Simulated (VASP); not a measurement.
OSZICAR of a VASP run on BAsO4 (space group I-4):

File OSZICAR:
```
       N       E                     dE             d eps       ncg     rms          rms(c)
DAV:   1     0.163881820350E+03    0.16388E+03   -0.15374E+04  3128   0.122E+03
DAV:   2    -0.393258669067E+02   -0.20321E+03   -0.19702E+03  4340   0.299E+02
DAV:   3    -0.481331101400E+02   -0.88072E+01   -0.87700E+01  3728   0.687E+01
DAV:   4    -0.482259728392E+02   -0.92863E-01   -0.92745E-01  3640   0.765E+00
DAV:   5    -0.482275866125E+02   -0.16138E-02   -0.16136E-02  3648   0.992E-01    0.150E+01
DAV:   6    -0.434260377827E+02    0.48015E+01   -0.15728E+01  3452   0.286E+01    0.597E+00
DAV:   7    -0.433615198861E+02    0.64518E-01   -0.73316E-01  3584   0.618E+00    0.305E+00
DAV:   8    -0.433250772988E+02    0.36443E-01   -0.59391E-02  3620   0.220E+00    0.479E-01
DAV:   9    -0.433251092729E+02   -0.31974E-04   -0.79504E-03  3752   0.656E-01    0.155E-01
DAV:  10    -0.433253230213E+02   -0.21375E-03   -0.52421E-04  3536   0.197E-01    0.798E-02
DAV:  11    -0.433254000045E+02   -0.76983E-04   -0.10370E-04  3612   0.809E-02    0.254E-02
DAV:  12    -0.433254195415E+02   -0.19537E-04   -0.16312E-05  3660   0.321E-02    0.453E-03
DAV:  13    -0.433254204845E+02   -0.94297E-06   -0.61178E-07  2328   0.656E-03
   1 F= -.43325420E+02 E0= -.43325420E+02  d E =-.119096E-21
```

Task: Which electronic solver shows in the log?

Result: It is blocked Davidson (ALGO = Normal, or the opening steps of other solvers). The INCAR had ALGO = Normal.

Task: Can the final energy be trusted as converged?

Result: The run converged. It stopped with EDIFF = 1E-6, NELM = 100 (PBEsol GGA, plane waves, VASP's PBE PAW potentials (set 64)).

The structure comes from a computed database's BAsO4 entry (I-4); how it stands against other phases isn't given here. The cell was not relaxed at this level.
